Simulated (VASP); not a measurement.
# MgSe (001), 8 units: relaxation and electronic structure

Aim: model MgSe (001), 8 units by a slab and find how far its highest filled level lies below the vacuum.

Program: VASP 6.6.1. Level of theory: PBE; plane waves and PAW (Mg, Se). Results are calculated unless marked as measured.

### Step 1. Starting point

The cell holds 16 atoms: 8 Mg and 8 Se. Cell: a = 3.861 Å, b = 3.861 Å, c = 37.110 Å, α = 90.0°, β = 90.0°, γ = 90.0°. It derives from MgSe (rocksalt MgSe). Vacuum lies along c.

Structure file:

```xyz
16
Lattice="3.8608 0.0000 0.0000 0.0000 3.8608 0.0000 0.0000 0.0000 37.1100" Properties=species:S:1:pos:R:3
Mg    1.9304    1.9304    9.0000
Mg    0.0000    0.0000   11.7300
Mg    1.9304    1.9304   14.4600
Mg    0.0000    0.0000   17.1900
Mg    1.9304    1.9304   19.9200
Mg    0.0000    0.0000   22.6500
Mg    1.9304    1.9304   25.3800
Mg    0.0000    0.0000   28.1100
Se    0.0000    0.0000    9.0000
Se    1.9304    1.9304   11.7300
Se    0.0000    0.0000   14.4600
Se    1.9304    1.9304   17.1900
Se    0.0000    0.0000   19.9200
Se    1.9304    1.9304   22.6500
Se    0.0000    0.0000   25.3800
Se    1.9304    1.9304   28.1100
```

### Step 2. Relaxing the slab

All atoms relax at the fixed cell.

The input, INCAR:

```
SYSTEM = MgSe
PREC = Normal
ENCUT = 300
EDIFF = 1E-05
NELM = 120
ISMEAR = 0
SIGMA = 0.05
LREAL = Auto
ALGO = Fast
GGA = PE
NBANDS = 48
LORBIT = 11
LWAVE = .FALSE.
LCHARG = .FALSE.
KPAR = 4
LASPH = .TRUE.
IBRION = 2
NSW = 40
ISIF = 2
EDIFFG = -0.03
POTIM = 0.4
MAXMIX = 40
IDIPOL = 3
LDIPOL = .TRUE.
DIPOL = 0.5 0.5 0.5
```

The input, POSCAR:

```
MgSe
1.0
    3.8608030300      0.0000000000      0.0000000000
    0.0000000000      3.8608030300      0.0000000000
    0.0000000000      0.0000000000     37.1100000000
Mg Se
8 8
Direct
    0.5000000000      0.5000000000      0.2425222312
    0.0000000000      0.0000000000      0.3160873080
    0.5000000000      0.5000000000      0.3896523848
    0.0000000000      0.0000000000      0.4632174616
    0.5000000000      0.5000000000      0.5367825384
    0.0000000000      0.0000000000      0.6103476152
    0.5000000000      0.5000000000      0.6839126920
    0.0000000000      0.0000000000      0.7574777688
    0.0000000000      0.0000000000      0.2425222312
    0.5000000000      0.5000000000      0.3160873080
    0.0000000000      0.0000000000      0.3896523848
    0.5000000000      0.5000000000      0.4632174616
    0.0000000000      0.0000000000      0.5367825384
    0.5000000000      0.5000000000      0.6103476152
    0.0000000000      0.0000000000      0.6839126920
    0.5000000000      0.5000000000      0.7574777688
```

The input, KPOINTS:

```
Automatic mesh
0
Gamma
8 8 1
0 0 0
```

PAW data sets: Mg and Se (PBE family, release 64).

Started as:

```
mpirun -np 4 vasp_std
```

Output:

```text
[banner, memory and clock lines left out]
running    4 mpi-ranks, on    1 nodes
 distrk:  each k-point on    1 cores,    4 groups
 distr:  one band on    1 cores,    1 groups

 POSCAR found type information on POSCAR MgSe
 POSCAR found :  2 types and      16 ions
 LDA part: xc-table for (Slater+PW92), standard interpolation
 POSCAR, INCAR and KPOINTS ok, starting setup
 FFT: planning ... GRIDC
 FFT: planning ... GRID_SOFT
 FFT: planning ... GRID
 WAVECAR not read
 entering main loop
       N       E                     dE             d eps       ncg     rms          rms(c)
DAV:   1     0.285554190317E+03    0.28555E+03   -0.16300E+04  1456   0.663E+02
DAV:   2    -0.222463040496E+02   -0.30780E+03   -0.29420E+03  2008   0.153E+02
DAV:   3    -0.608553211586E+02   -0.38609E+02   -0.38284E+02  1824   0.570E+01
DAV:   4    -0.620333635003E+02   -0.11780E+01   -0.11761E+01  1800   0.116E+01
DAV:   5    -0.620627680835E+02   -0.29405E-01   -0.29398E-01  1792   0.173E+00    0.859E+00
RMM:   6    -0.595958163455E+02    0.24670E+01   -0.33434E+00  1440   0.439E+00    0.529E+00
RMM:   7    -0.592078694035E+02    0.38795E+00   -0.36879E+00  1440   0.456E+00    0.238E+00
RMM:   8    -0.591925758395E+02    0.15294E-01   -0.51051E-01  1440   0.197E+00    0.879E-01
RMM:   9    -0.591702065582E+02    0.22369E-01   -0.66124E-02  1440   0.727E-01    0.168E-01
RMM:  10    -0.591730819350E+02   -0.28754E-02   -0.21774E-02  1448   0.359E-01    0.245E-01
RMM:  11    -0.591714492383E+02    0.16327E-02   -0.38173E-03  1440   0.181E-01    0.345E-02
RMM:  12    -0.591719322521E+02   -0.48301E-03   -0.17671E-03  1440   0.113E-01    0.338E-02
RMM:  13    -0.591721705252E+02   -0.23827E-03   -0.29863E-04  1480   0.467E-02    0.247E-02
RMM:  14    -0.591724888265E+02   -0.31830E-03   -0.70540E-05  1240   0.255E-02    0.228E-02
RMM:  15    -0.591726715955E+02   -0.18277E-03   -0.12868E-04  1418   0.265E-02    0.685E-03
RMM:  16    -0.591727475983E+02   -0.76003E-04   -0.20296E-05  1042   0.115E-02    0.312E-03
RMM:  17    -0.591727748898E+02   -0.27291E-04   -0.49759E-06   853   0.501E-03    0.225E-03
RMM:  18    -0.591727845171E+02   -0.96273E-05   -0.18226E-06   683   0.334E-03
   1 F= -.59172785E+02 E0= -.59172785E+02  d E =-.591728E+02
 curvature:   0.00 expect dE= 0.000E+00 dE for cont linesearch  0.000E+00
 trial: gam= 0.00000 g(F)=  0.472E-01 g(S)=  0.000E+00 ort = 0.000E+00 (trialstep = 0.100E+01)
 search vector abs. value=  0.472E-01
 bond charge predicted
       N       E                     dE             d eps       ncg     rms          rms(c)
DAV:   1    -0.592129545444E+02   -0.40180E-01   -0.83417E-01  1672   0.269E+00    0.293E-01
RMM:   2    -0.592134071319E+02   -0.45259E-03   -0.41458E-02  1440   0.591E-01    0.147E-01
RMM:   3    -0.592144292968E+02   -0.10222E-02   -0.51485E-03  1441   0.236E-01    0.988E-02
RMM:   4    -0.592154084377E+02   -0.97914E-03   -0.25387E-03  1440   0.129E-01    0.606E-02
RMM:   5    -0.592155257322E+02   -0.11729E-03   -0.39380E-04  1441   0.601E-02    0.225E-02
RMM:   6    -0.592155462044E+02   -0.20472E-04   -0.13433E-04  1343   0.305E-02    0.894E-03
RMM:   7    -0.592155595352E+02   -0.13331E-04   -0.27133E-05  1095   0.161E-02    0.798E-03
RMM:   8    -0.592155567001E+02    0.28351E-05   -0.84738E-06   976   0.835E-03
   2 F= -.59215557E+02 E0= -.59215557E+02  d E =-.427722E-01
[... from here on, the cycles between the ionic steps are left out ...]
   3 F= -.59290096E+02 E0= -.59290096E+02  d E =-.117311E+00
   4 F= -.59296795E+02 E0= -.59296795E+02  d E =-.124010E+00
   5 F= -.59316462E+02 E0= -.59316462E+02  d E =-.196674E-01
   6 F= -.59324936E+02 E0= -.59324936E+02  d E =-.281408E-01
   7 F= -.59332143E+02 E0= -.59332143E+02  d E =-.720758E-02
   8 F= -.59336039E+02 E0= -.59336039E+02  d E =-.111038E-01
   9 F= -.59338496E+02 E0= -.59338496E+02  d E =-.245676E-02
  10 F= -.59339189E+02 E0= -.59339189E+02  d E =-.314995E-02
  11 F= -.59340957E+02 E0= -.59340957E+02  d E =-.176809E-02
  12 F= -.59341620E+02 E0= -.59341620E+02  d E =-.243116E-02
  13 F= -.59341914E+02 E0= -.59341914E+02  d E =-.272425E-02
  14 F= -.59343306E+02 E0= -.59343306E+02  d E =-.139289E-02
  15 F= -.59343562E+02 E0= -.59343562E+02  d E =-.164890E-02
  16 F= -.59343831E+02 E0= -.59343831E+02  d E =-.191712E-02
  17 F= -.59345624E+02 E0= -.59345624E+02  d E =-.179298E-02
  18 F= -.59347400E+02 E0= -.59347400E+02  d E =-.356971E-02
  19 F= -.59347451E+02 E0= -.59347451E+02  d E =-.362006E-02
 curvature: -14.12 expect dE=-0.282E-02 dE for cont linesearch -0.105E-04
 trial: gam= 0.50049 g(F)=  0.200E-03 g(S)=  0.000E+00 ort = 0.399E-04 (trialstep = 0.429E+01)
 search vector abs. value=  0.777E-03
 bond charge predicted
       N       E                     dE             d eps       ncg     rms          rms(c)
DAV:   1    -0.593471907462E+02    0.25488E-03   -0.19132E-01  1616   0.135E+00    0.148E-01
RMM:   2    -0.593479067024E+02   -0.71596E-03   -0.90158E-03  1440   0.309E-01    0.446E-02
RMM:   3    -0.593479681854E+02   -0.61483E-04   -0.89695E-04  1443   0.111E-01    0.336E-02
RMM:   4    -0.593480630803E+02   -0.94895E-04   -0.25045E-04  1467   0.521E-02    0.468E-02
RMM:   5    -0.593480573266E+02    0.57537E-05   -0.33986E-05  1117   0.225E-02
  20 F= -.59348057E+02 E0= -.59348057E+02  d E =-.606643E-03
 trial-energy change:   -0.000607  1 .order   -0.000580   -0.000944   -0.000216
 step:   5.5646(harm=  5.5646)  dis= 0.01165  next Energy=   -59.348063 (dE=-0.612E-03)
 reached required accuracy - stopping structural energy minimisation
```

It took 2 min on 4 MPI ranks of Intel Xeon 6975P-C (Granite Rapids), shared host; peak memory 1.1 GiB.

Lines that name or quote the potential files are left out of all logs, and their timing lines are given in words.

Parts of OUTCAR (step 2):

```text
ion  position               nearest neighbor table
   1  0.500  0.500  0.243-  10 2.73   9 2.73   9 2.73   9 2.73   9 2.73
   2  0.000  0.000  0.316-   9 2.73  11 2.73  10 2.73  10 2.73  10 2.73  10 2.73
   3  0.500  0.500  0.390-  10 2.73  12 2.73  11 2.73  11 2.73  11 2.73  11 2.73
   4  0.000  0.000  0.463-  13 2.73  11 2.73  12 2.73  12 2.73  12 2.73  12 2.73
   5  0.500  0.500  0.537-  12 2.73  14 2.73  13 2.73  13 2.73  13 2.73  13 2.73
   6  0.000  0.000  0.610-  13 2.73  15 2.73  14 2.73  14 2.73  14 2.73  14 2.73
   7  0.500  0.500  0.684-  14 2.73  16 2.73  15 2.73  15 2.73  15 2.73  15 2.73
   8  0.000  0.000  0.757-  15 2.73  16 2.73  16 2.73  16 2.73  16 2.73
   9  0.000  0.000  0.243-   2 2.73   1 2.73   1 2.73   1 2.73   1 2.73
  10  0.500  0.500  0.316-   1 2.73   3 2.73   2 2.73   2 2.73   2 2.73   2 2.73
  11  0.000  0.000  0.390-   2 2.73   4 2.73   3 2.73   3 2.73   3 2.73   3 2.73
  12  0.500  0.500  0.463-   5 2.73   3 2.73   4 2.73   4 2.73   4 2.73   4 2.73
  13  0.000  0.000  0.537-   4 2.73   6 2.73   5 2.73   5 2.73   5 2.73   5 2.73
  14  0.500  0.500  0.610-   5 2.73   7 2.73   6 2.73   6 2.73   6 2.73   6 2.73
  15  0.000  0.000  0.684-   6 2.73   8 2.73   7 2.73   7 2.73   7 2.73   7 2.73
  16  0.500  0.500  0.757-   7 2.73   8 2.73   8 2.73   8 2.73   8 2.73

  LATTYP: Found a simple tetragonal cell.
 ALAT       =     3.8608030300
 C/A-ratio  =     9.6119899699

 Subroutine GETGRP returns: Found 16 space group operations
 (whereof  8 operations were pure point group operations)

The static configuration has the point symmetry C_4v.
 The point group associated with its full space group is D_4h.

 Found     15 irreducible k-points:

   k-points           NKPTS =     15   k-points in BZ     NKDIM =     15   number of bands    NBANDS=     48

   dimension x,y,z NGX =    16 NGY =   16 NGZ =  160
   dimension x,y,z NGXF=    32 NGYF=   32 NGZF=  320

   ENCUT  =  300.0 eV  22.05 Ry    4.70 a.u.   5.45  5.45 52.41*2*pi/ulx,y,z

   NELECT =      64.0000    total number of electrons

 k-points in reciprocal lattice and weights: Automatic mesh
   0.00000000  0.00000000  0.00000000       0.016
   0.12500000  0.00000000  0.00000000       0.062
   0.25000000  0.00000000  0.00000000       0.062
   0.37500000  0.00000000  0.00000000       0.062
   0.50000000  0.00000000  0.00000000       0.031
   0.12500000  0.12500000  0.00000000       0.062
   0.25000000  0.12500000  0.00000000       0.125
   0.37500000  0.12500000  0.00000000       0.125
   0.50000000  0.12500000  0.00000000       0.062
[...]
0.50000000  0.37500000  0.00000000       0.062
   0.50000000  0.50000000  0.00000000       0.016

 dipolmoment           0.000000      0.000000     -0.000000 electrons x Angstroem

 average (electrostatic) potential at core
       1 -41.7558       2 -41.5081       3 -41.4813       4 -41.4918       5 -41.4918
       6 -41.4813       7 -41.5081       8 -41.7558       9 -57.0612      10 -57.2599
      11 -57.0948      12 -57.1418      13 -57.1418      14 -57.0948      15 -57.2599
      16 -57.0612

 E-fermi :  -0.0458

 k-point     1 :       0.0000    0.0000    0.0000
  band No.  band energies     occupation
    ...
     28      -0.5075      2.00000
     29      -0.5075      2.00000
     30      -0.4769      2.00000
     31      -0.3139      2.00000
     32      -0.3139      2.00000
     33       1.6925      0.00000
     34       1.8944      0.00000
     35       2.1785      0.00000
     36       2.1974      0.00000
     37       2.8063      0.00000
    ...

 k-point     2 :       0.1250    0.0000    0.0000
  band No.  band energies     occupation
    ...
     28      -0.7140      2.00000
     29      -0.4921      2.00000
     30      -0.4820      2.00000
     31      -0.3702      2.00000
     32      -0.3149      2.00000
     33       2.1903      0.00000
     34       2.4408      0.00000
     35       2.6675      0.00000
     36       2.7748      0.00000
     37       3.1887      0.00000
    ...

 k-point     3 :       0.2500    0.0000    0.0000
  band No.  band energies     occupation
    ...
     28      -0.6629      2.00000
     29      -0.6463      2.00000
     30      -0.6373      2.00000
     31      -0.4779      2.00000
     32      -0.3510      2.00000
     33       2.9303      0.00000
     34       3.1303      0.00000
     35       3.3256      0.00000
     36       3.4664      0.00000
     37       3.7851      0.00000
    ...

  Total       -0.2386708     -0.2386708      0.2068296      0.0000000      0.0000000      0.0000000
  in kB       -0.6912954     -0.6912954      0.5990693      0.0000000      0.0000000      0.0000000
  external PRESSURE =      -0.2611738 kB  Pullay stress =       0.0000000 kB

  energy-cutoff  :      300.00
  volume of cell :      553.15
      direct lattice vectors                 reciprocal lattice vectors
     3.860803030  0.000000000  0.000000000     0.259013473  0.000000000  0.000000000
     0.000000000  3.860803030  0.000000000     0.000000000  0.259013473  0.000000000
     0.000000000  0.000000000 37.110000000     0.000000000  0.000000000  0.026946915

 POSITION                                       TOTAL-FORCE (eV/Angst)
 -----------------------------------------------------------------------------------
      1.93040      1.93040      9.05077        -0.000000      0.000000     -0.002118
      0.00000      0.00000     11.54286        -0.000000      0.000000      0.009884
      1.93040      1.93040     14.44845        -0.000000      0.000000      0.001760
      3.86080      3.86080     17.14935        -0.000000      0.000000      0.002838
      1.93040      1.93040     19.96065        -0.000000     -0.000000     -0.002838
      0.00000      3.86080     22.66155        -0.000000      0.000000     -0.001760
      1.93040      1.93040     25.56714        -0.000000      0.000000     -0.009884
      0.00000      0.00000     28.05923        -0.000000     -0.000000      0.002118
      3.86080      0.00000      8.77792        -0.000000      0.000000     -0.015429
      1.93040      1.93040     11.68334        -0.000000      0.000000      0.005498
      3.86080      0.00000     14.38878         0.000000      0.000000     -0.003063
      1.93040      1.93040     17.18521        -0.000000     -0.000000     -0.007775
      0.00000      0.00000     19.92479         0.000000      0.000000      0.007775
      1.93040      1.93040     22.72122        -0.000000     -0.000000      0.003063
      3.86080      0.00000     25.42666        -0.000000     -0.000000     -0.005498
      1.93040      1.93040     28.33208        -0.000000      0.000000      0.015429
 -----------------------------------------------------------------------------------
    total drift:                                0.000000      0.000000     -0.000000

  FREE ENERGIE OF THE ION-ELECTRON SYSTEM (eV)
  ---------------------------------------------------
  free  energy   TOTEN  =       -59.3480573266 eV

  energy  without entropy=      -59.3480573266  energy(sigma->0) =      -59.34805733

 reached required accuracy - stopping structural energy minimisation

 vacuum level on the upper side and lower side of the slab         4.566         4.566

 total charge
# of ion       s       p       d       tot
------------------------------------------
    1        0.145   0.113   0.029   0.287
    2        0.142   0.118   0.032   0.292
    3        0.141   0.119   0.033   0.293
    4        0.141   0.119   0.032   0.292
    5        0.141   0.119   0.032   0.292
    6        0.141   0.119   0.033   0.293
    7        0.142   0.118   0.032   0.292
    8        0.145   0.113   0.029   0.287
    9        1.438   2.450   0.009   3.897
   10        1.435   2.503   0.013   3.950
   11        1.435   2.489   0.011   3.935
   12        1.435   2.496   0.012   3.942
   13        1.435   2.496   0.012   3.942
   14        1.435   2.489   0.011   3.935
   15        1.435   2.503   0.013   3.950
   16        1.438   2.450   0.009   3.897
--------------------------------------------------
tot         12.622  20.813   0.340  33.775

[... 3 further parts left out ...]
```

The gap is read on the k-mesh alone, so it is an upper bound where the band edges lie off the mesh. The run keeps the 16 symmetry operations of its start, so it cannot find a distortion of lower symmetry.

The steps of the relaxation:

| step | energy less that of the first step (eV) | largest force (eV/Å) |
| --- | --- | --- |
| 1 | 0.0000 | 0.5696 |
| 2 | -0.0428 | 0.4528 |
| 3 | -0.1173 | 0.2689 |
| 4 | -0.1240 | 0.3203 |
| 5 | -0.1437 | 0.2223 |
| 6 | -0.1522 | 0.1285 |
| 7 | -0.1594 | 0.0835 |
| 8 | -0.1633 | 0.0733 |
| 9 | -0.1657 | 0.0481 |
| 10 | -0.1664 | 0.0603 |
| 11 | -0.1682 | 0.0338 |
| 12 | -0.1688 | 0.0393 |
| 13 | -0.1691 | 0.0496 |
| 14 | -0.1705 | 0.0386 |
| 15 | -0.1708 | 0.0506 |
| 16 | -0.1710 | 0.0756 |
| 17 | -0.1728 | 0.0490 |
| 18 | -0.1746 | 0.0510 |
| 19 | -0.1747 | 0.0313 |
| 20 | -0.1753 | 0.0154 |

The atoms that moved most (Å):

| atom | dx | dy | dz | length |
| --- | --- | --- | --- | --- |
| Se9 | 0.000 | 0.000 | -0.222 | 0.222 |
| Se16 | 0.000 | 0.000 | 0.222 | 0.222 |
| Mg2 | 0.000 | 0.000 | -0.187 | 0.187 |
| Mg7 | 0.000 | 0.000 | 0.187 | 0.187 |
| Se14 | 0.000 | 0.000 | 0.071 | 0.071 |
| Se11 | 0.000 | 0.000 | -0.071 | 0.071 |
| Mg8 | 0.000 | 0.000 | -0.051 | 0.051 |
| Mg1 | 0.000 | 0.000 | 0.051 | 0.051 |

Final coordinates:

```
Mg Se
1.0
     3.86080    0.00000    0.00000
     0.00000    3.86080    0.00000
     0.00000    0.00000   37.11000
Mg Se
8 8
Direct
  0.50000 0.50000 0.24389
  0.00000 0.00000 0.31104
  0.50000 0.50000 0.38934
  0.00000 0.00000 0.46212
  0.50000 0.50000 0.53788
  0.00000 0.00000 0.61066
  0.50000 0.50000 0.68896
  0.00000 0.00000 0.75611
  0.00000 0.00000 0.23654
  0.50000 0.50000 0.31483
  0.00000 0.00000 0.38773
  0.50000 0.50000 0.46309
  0.00000 0.00000 0.53691
  0.50000 0.50000 0.61227
  0.00000 0.00000 0.68517
  0.50000 0.50000 0.76346
```

This step gave:

| Property | Result |
| --- | --- |
| electronic cycles | 137 |
| electrons | 64 |
| free energy (TOTEN) | -59.3481 eV |
| Fermi energy | -0.0458 eV |
| metallic | no |
| dipole moment | 0, 0, 0 e·Å |
| gap on the k-mesh | 1.813 eV |
| least direct gap on the k-mesh | 2.006 eV |

The run ended after 20 ionic steps, 0.175 eV below its first step, once the forces on the free atoms met EDIFFG = -0.03.

(Part 1 of 3 ends here.)

[Lines on the potential files, build, host, timing and source positions are cut from VASP's logs without a mark.]

[Logs are printed without paths, hosts, clocks, repeated set-up lines and the standing remarks that a program may print on its own settings, such as how far it seeks lower states.]

[Hosts, paths, dates, database ids (printed as entryN), source tags and the programs' standing remarks are cut or masked in the printed files.]

[Runs that stopped without an error message from VASP are left out.]

[In band tables of VASP the shares of atoms and orbitals are scaled to a sum of 1 inside the atoms' spheres.]
